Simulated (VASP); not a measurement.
All values below come from r2SCAN meta-GGA, VASP's PBE PAW potentials (set 64) (plane waves; VASP).

Gaps are without spin-orbit coupling.

Question: Order these relaxed crystals by band gap, smallest first: AgI, P6_3mc (186); RbCl, Fm-3m (225); LaAlO3, Pm-3m (221); CuCl, F-43m (216).

Answer: CuCl, F-43m (216) (0.96 eV), AgI, P6_3mc (186) (1.83 eV), LaAlO3, Pm-3m (221) (4.01 eV), RbCl, Fm-3m (225) (5.55 eV)
